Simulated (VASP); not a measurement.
Ge (diamond): one (111) plane of a periodic stack of 12 atoms is slid along ⟨112⟩ by tilting the cell, in parts of the partial Burgers vector. The ends are relaxed; the steps between are rigid, which overstates the barrier, and the cut lies at the cell's boundary, between two closely spaced (111) planes (the glide set, not the shuffle set). Level of theory: PBE GGA, VASP's PBE PAW potentials (set 64) (plane waves; VASP 6.6.1). Numerical set-up: PREC = Normal, LREAL = Auto, 400 eV cut-off, 6×6×1 Γ-centred mesh, Gaussian smearing of 0.050 eV, potentials Ge.

Give the fault energy along the slip, the stable stacking-fault energy and the barrier.

The fault at full slip costs 70 mJ/m², and the rigid barrier is 2285 mJ/m², at 0.50 of the slip.
```json
[
 {"slip": "0.000", "γ (mJ/m²)": "0"},
 {"slip": "0.125", "γ (mJ/m²)": "404"},
 {"slip": "0.250", "γ (mJ/m²)": "1243"},
 {"slip": "0.375", "γ (mJ/m²)": "1978"},
 {"slip": "0.500", "γ (mJ/m²)": "2285"},
 {"slip": "0.625", "γ (mJ/m²)": "2003"},
 {"slip": "0.750", "γ (mJ/m²)": "1292"},
 {"slip": "0.875", "γ (mJ/m²)": "469"},
 {"slip": "1.000", "γ (mJ/m²)": "70"}
]
```

Runs of the series that failed, ran out of time, didn't relax or are held back are left out, and so is the opposite way of slip.

The cell is a supercell, built from Ge (diamond).
